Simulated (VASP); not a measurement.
OSZICAR of a VASP run on CaF2 (fluorite):

File OSZICAR:
```
...
       N       E                     dE             d eps       ncg     rms          rms(c)
RMM:   1    -0.150007160808E+00   -0.15001E+00   -0.21570E-01  2643   0.411E+00
RMM:   2    -0.153015621512E+00   -0.30085E-02   -0.26341E-02  2539   0.889E-01    0.683E-01
RMM:   3    -0.147853880551E+00    0.51617E-02   -0.11033E-02  2321   0.907E-01    0.346E-01
RMM:   4    -0.153083765687E+00   -0.52299E-02   -0.59726E-03  2403   0.705E-01    0.109E-01
RMM:   5    -0.157673436671E+00   -0.45897E-02   -0.29124E-03  2580   0.332E-01    0.271E-02
RMM:   6    -0.158345452104E+00   -0.67202E-03   -0.52232E-04  2753   0.119E-01    0.165E-02
RMM:   7    -0.158632386193E+00   -0.28693E-03   -0.87689E-05  2671   0.531E-02    0.365E-03
RMM:   8    -0.158605096829E+00    0.27289E-04   -0.42636E-05  2789   0.255E-02    0.355E-03
RMM:   9    -0.158621093160E+00   -0.15996E-04   -0.19180E-05  2953   0.116E-02    0.249E-03
RMM:  10    -0.158627305747E+00   -0.62126E-05   -0.93006E-06  3008   0.541E-03    0.157E-03
RMM:  11    -0.158635186245E+00   -0.78805E-05   -0.43177E-06  2807   0.318E-03    0.128E-04
RMM:  12    -0.158635727800E+00   -0.54155E-06   -0.18409E-06  2950   0.146E-03    0.951E-05
RMM:  13    -0.158636060519E+00   -0.33272E-06   -0.75881E-07  2862   0.646E-04    0.498E-05
RMM:  14    -0.158636272929E+00   -0.21241E-06   -0.67238E-07  2529   0.308E-04    0.461E-05
RMM:  15    -0.158636448487E+00   -0.17556E-06   -0.27672E-07  2229   0.163E-04    0.333E-05
RMM:  16    -0.158636640314E+00   -0.19183E-06   -0.12504E-07  1890   0.964E-05    0.116E-06
 Linear response to external field, progress :
  Direction:   2
       N       E                     dE             d eps       ncg     rms          rms(c)
RMM:   1    -0.150071391545E+00   -0.15007E+00   -0.21635E-01  2656   0.411E+00
RMM:   2    -0.153009627984E+00   -0.29382E-02   -0.26289E-02  2561   0.896E-01    0.683E-01
RMM:   3    -0.147842397562E+00    0.51672E-02   -0.11124E-02  2326   0.909E-01    0.346E-01
RMM:   4    -0.153080856100E+00   -0.52385E-02   -0.59203E-03  2400   0.707E-01    0.109E-01
RMM:   5    -0.157671377126E+00   -0.45905E-02   -0.29179E-03  2593   0.334E-01    0.268E-02
RMM:   6    -0.158317694705E+00   -0.64632E-03   -0.54886E-04  2769   0.122E-01    0.176E-02
RMM:   7    -0.158636658238E+00   -0.31896E-03   -0.95059E-05  2667   0.554E-02    0.404E-03
RMM:   8    -0.158604075480E+00    0.32583E-04   -0.37912E-05  2800   0.272E-02    0.360E-03
RMM:   9    -0.158621794350E+00   -0.17719E-04   -0.11833E-05  2962   0.124E-02    0.224E-03
RMM:  10    -0.158627985745E+00   -0.61914E-05   -0.51320E-06  3043   0.563E-03    0.149E-03
RMM:  11    -0.158634640229E+00   -0.66545E-05   -0.30532E-06  2824   0.312E-03    0.177E-04
RMM:  12    -0.158635709057E+00   -0.10688E-05   -0.10422E-06  2976   0.148E-03    0.114E-04
RMM:  13    -0.158635888108E+00   -0.17905E-06   -0.38126E-07  2803   0.656E-04    0.845E-05
RMM:  14    -0.158636286023E+00   -0.39791E-06   -0.65693E-07  2603   0.324E-04    0.455E-05
RMM:  15    -0.158636446861E+00   -0.16084E-06   -0.19797E-07  2226   0.168E-04    0.345E-05
RMM:  16    -0.158636606302E+00   -0.15944E-06   -0.12644E-07  1875   0.982E-05    0.452E-06
 Linear response to external field, progress :
  Direction:   3
       N       E                     dE             d eps       ncg     rms          rms(c)
RMM:   1    -0.150076227022E+00   -0.15008E+00   -0.21639E-01  2655   0.411E+00
RMM:   2    -0.153010365488E+00   -0.29341E-02   -0.26285E-02  2557   0.896E-01    0.683E-01
RMM:   3    -0.147842240024E+00    0.51681E-02   -0.11124E-02  2326   0.909E-01    0.346E-01
RMM:   4    -0.153080348801E+00   -0.52381E-02   -0.59182E-03  2396   0.707E-01    0.109E-01
RMM:   5    -0.157671436318E+00   -0.45911E-02   -0.29208E-03  2594   0.334E-01    0.268E-02
RMM:   6    -0.158317893069E+00   -0.64646E-03   -0.54838E-04  2769   0.122E-01    0.176E-02
RMM:   7    -0.158636575166E+00   -0.31868E-03   -0.94304E-05  2669   0.553E-02    0.402E-03
RMM:   8    -0.158604083612E+00    0.32492E-04   -0.48133E-05  2797   0.271E-02    0.360E-03
RMM:   9    -0.158621857286E+00   -0.17774E-04   -0.11999E-05  2961   0.123E-02    0.222E-03
RMM:  10    -0.158627784227E+00   -0.59269E-05   -0.72734E-06  3043   0.563E-03    0.151E-03
RMM:  11    -0.158634379047E+00   -0.65948E-05   -0.28147E-06  2824   0.316E-03    0.211E-04
RMM:  12    -0.158635614491E+00   -0.12354E-05   -0.15334E-06  2968   0.151E-03    0.119E-04
RMM:  13    -0.158635932859E+00   -0.31837E-06   -0.96150E-07  2828   0.675E-04    0.728E-05
RMM:  14    -0.158636247237E+00   -0.31438E-06   -0.48652E-07  2597   0.332E-04    0.460E-05
RMM:  15    -0.158636441370E+00   -0.19413E-06   -0.27637E-07  2252   0.172E-04    0.322E-05
RMM:  16    -0.158636626910E+00   -0.18554E-06   -0.12363E-07  1954   0.104E-04    0.146E-06
 Linear response DOF=           2
 Linear response progress:
  Degree of freedom:   1/  2
       N       E                     dE             d eps       ncg     rms          rms(c)
RMM:   1    -0.452757992454E+00   -0.45276E+00    0.12085E-01  1501   0.106E+01
RMM:   2    -0.413470438622E+00    0.39288E-01   -0.55992E-02  2000   0.215E+00    0.208E-01
RMM:   3    -0.414664349806E+00   -0.11939E-02   -0.22158E-02  2516   0.682E-01    0.152E-01
RMM:   4    -0.415415533680E+00   -0.75118E-03   -0.39835E-03  2812   0.288E-01    0.920E-02
RMM:   5    -0.415493861110E+00   -0.78327E-04   -0.44584E-04  2628   0.140E-01    0.275E-02
RMM:   6    -0.415554359752E+00   -0.60499E-04   -0.25046E-04  2845   0.686E-02    0.150E-02
RMM:   7    -0.415563623872E+00   -0.92641E-05   -0.40659E-05  2959   0.286E-02    0.905E-03
RMM:   8    -0.415553368136E+00    0.10256E-04   -0.15622E-05  2879   0.152E-02    0.312E-03
RMM:   9    -0.415547703783E+00    0.56644E-05   -0.27069E-05  2927   0.938E-03    0.887E-04
RMM:  10    -0.415547871122E+00   -0.16734E-06   -0.19483E-05  3111   0.590E-03    0.716E-04
RMM:  11    -0.415547749525E+00    0.12160E-06   -0.17214E-05  2749   0.439E-03    0.227E-04
RMM:  12    -0.415547250199E+00    0.49933E-06   -0.11647E-05  3007   0.312E-03    0.126E-04
RMM:  13    -0.415547674003E+00   -0.42380E-06   -0.90398E-06  3059   0.228E-03    0.117E-04
RMM:  14    -0.415547194991E+00    0.47901E-06   -0.65847E-06  2817   0.181E-03    0.211E-04
RMM:  15    -0.415548236583E+00   -0.10416E-05   -0.54917E-06  2594   0.153E-03    0.126E-04
RMM:  16    -0.415548722643E+00   -0.48606E-06   -0.42513E-06  2873   0.118E-03    0.887E-05
RMM:  17    -0.415549017523E+00   -0.29488E-06   -0.34550E-06  2925   0.941E-04    0.748E-05
RMM:  18    -0.415549383884E+00   -0.36636E-06   -0.27730E-06  2650   0.784E-04    0.519E-05
RMM:  19    -0.415550149931E+00   -0.76605E-06   -0.22898E-06  2684   0.708E-04    0.253E-05
RMM:  20    -0.415549936867E+00    0.21306E-06   -0.17611E-06  2570   0.535E-04    0.148E-05
RMM:  21    -0.415550098333E+00   -0.16147E-06   -0.15369E-06  2658   0.443E-04    0.464E-06
RMM:  22    -0.415550053062E+00    0.45270E-07   -0.13044E-06  2783   0.363E-04    0.111E-05
RMM:  23    -0.415550124431E+00   -0.71369E-07   -0.10581E-06  2730   0.305E-04    0.903E-06
RMM:  24    -0.415550113180E+00    0.11252E-07   -0.91955E-07  2701   0.252E-04    0.149E-05
RMM:  25    -0.415550129916E+00   -0.16737E-07   -0.74138E-07  2580   0.213E-04    0.174E-05
RMM:  26    -0.415550138338E+00   -0.84218E-08   -0.65652E-07  2465   0.180E-04    0.199E-05
RMM:  27    -0.415550140313E+00   -0.19745E-08   -0.53260E-07  2288   0.153E-04    0.228E-05
RMM:  28    -0.415550140968E+00   -0.65486E-09   -0.46504E-07  2164   0.131E-04    0.254E-05
RMM:  29    -0.415550145004E+00   -0.40362E-08   -0.38722E-07  2137   0.112E-04    0.271E-05
RMM:  30    -0.415550149200E+00   -0.41966E-08   -0.33641E-07  2089   0.965E-05    0.285E-05
RMM:  31    -0.415550151101E+00   -0.19009E-08   -0.28394E-07  1953   0.832E-05    0.298E-05
 Linear response progress:
  Degree of freedom:   2/  2
       N       E                     dE             d eps       ncg     rms          rms(c)
RMM:   1    -0.542743741499E+00   -0.54274E+00    0.56447E-01  3820   0.507E+00
RMM:   2    -0.532968972445E+00    0.97748E-02   -0.19074E-02  3393   0.109E+00    0.883E-02
RMM:   3    -0.534530727361E+00   -0.15618E-02   -0.20676E-03  4060   0.249E-01    0.470E-02
RMM:   4    -0.536439643422E+00   -0.19089E-02   -0.69760E-04  3955   0.157E-01    0.124E-02
RMM:   5    -0.536661908958E+00   -0.22227E-03   -0.27891E-04  4761   0.635E-02    0.555E-03
RMM:   6    -0.536640007044E+00    0.21902E-04   -0.32402E-05  4935   0.242E-02    0.227E-03
RMM:   7    -0.536620979036E+00    0.19028E-04   -0.74969E-06  4933   0.106E-02    0.769E-04
RMM:   8    -0.536620294419E+00    0.68462E-06   -0.15742E-06  5072   0.472E-03    0.407E-04
RMM:   9    -0.536620130958E+00    0.16346E-06   -0.15855E-07  5003   0.232E-03    0.100E-04
RMM:  10    -0.536619892342E+00    0.23862E-06   -0.28086E-06  5185   0.113E-03    0.564E-05
RMM:  11    -0.536620026719E+00   -0.13438E-06   -0.95246E-07  5336   0.552E-04    0.456E-05
RMM:  12    -0.536620254284E+00   -0.22757E-06   -0.29718E-07  5347   0.274E-04    0.287E-05
RMM:  13    -0.536620104289E+00    0.15000E-06   -0.22845E-07  5240   0.146E-04    0.846E-06
RMM:  14    -0.536620146816E+00   -0.42527E-07   -0.10651E-07  5506   0.750E-05    0.783E-06
RMM:  15    -0.536620224217E+00   -0.77401E-07   -0.57363E-08  5090   0.398E-05    0.317E-06
RMM:  16    -0.536620215345E+00    0.88727E-08    0.73396E-09  5364   0.216E-05    0.894E-07
 Linear response finished
```

Task: Which electronic solver shows in the log?

Result: It is RMM-DIIS, which VASP uses here for the linear response to fields and displacements. These lines don't tell the ground state's solver: the INCAR had ALGO = Normal.

Task: Did the linear response converge, and is the last E the crystal's total energy?

Result: The run converged: every response loop shown ended well before NELM, and the log closes with "Linear response finished". The E column here belongs to the response and isn't the crystal's total energy. Settings: EDIFF = 1E-8, NELM = 100 (PBE GGA, plane waves, VASP's PBE PAW potentials (set 64)).

The compound is CaF2 in the fluorite structure. It was relaxed first.
